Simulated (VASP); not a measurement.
Method: PBE0 hybrid, VASP's PBE PAW potentials (set 64) (plane waves; VASP 6.6.1).

A VASP calculation is set up with these files.

INCAR:
```
SYSTEM=Li2S
PREC=Accurate; ENCUT=400; LREAL=F
LASPH=T; ISYM=3
EDIFF=1E-6; NELM=100; ALGO=Normal
ISMEAR=-1; SIGMA=0.01
GGA=PE; LHFCALC=T; AEXX=0.25
HFRCUT=-1; PRECFOCK=Fast
ISIF=2
LWAVE=F; LCHARG=F
```

File POSCAR:
```
Li2S
1
    0.0000000000     2.8938580000     2.8938580000
    2.8938580000     0.0000000000     2.8938580000
    2.8938580000     2.8938580000     0.0000000000
Li S
2 1
Direct
  0.7500000000   0.7500000000   0.7500000000
  0.2500000000   0.2500000000   0.2500000000
  0.0000000000   0.0000000000   0.0000000000
```

File KPOINTS:
```
Automatic mesh
0
Gamma
6 6 6
0 0 0
```

POTCAR, in this order: Li_sv S (PBE.64 set). Program: vasp_std.

At this cut-off the stress carries a Pulay error, which pulls relaxed volumes low. Gaps are read on the run's mesh, which can miss a band edge.

### Question
Predict the energy per atom (σ→0), pressure, band gap (on the k-mesh).

### Answer

energy per atom (σ→0): -465.1 kJ/mol-atom
band gap (on the k-mesh): 5.03 eV
pressure: -4.14 GPa

OSZICAR:
```
...
DAV:  16    -0.144608133575E+02   -0.34770E-04   -0.90587E-06   388   0.200E-02    0.277E-02
DAV:  17    -0.144608314544E+02   -0.18097E-04   -0.46292E-06   364   0.139E-02    0.204E-02
DAV:  18    -0.144608407760E+02   -0.93216E-05   -0.23935E-06   378   0.978E-03    0.148E-02
DAV:  19    -0.144608455353E+02   -0.47593E-05   -0.12400E-06   350   0.690E-03    0.105E-02
DAV:  20    -0.144608479426E+02   -0.24072E-05   -0.63794E-07   324   0.487E-03    0.730E-03
DAV:  21    -0.144608491587E+02   -0.12161E-05   -0.32797E-07   310   0.345E-03    0.505E-03
DAV:  22    -0.144608497666E+02   -0.60794E-06   -0.16599E-07   276   0.244E-03
   1 F= -.14460850E+02 E0= -.14460850E+02  d E =-.485217E-13
```

The structure is a computed database's Li2S entry (antifluorite) with its cell rescaled, so the pressure isn't that of the database's own cell; how it stands against other phases isn't given here. The cell was not relaxed at this level. The run is one of a series of settings (KPOINTS 6×6×6 Γ-centred mesh against the base run), some of them coarse on purpose.
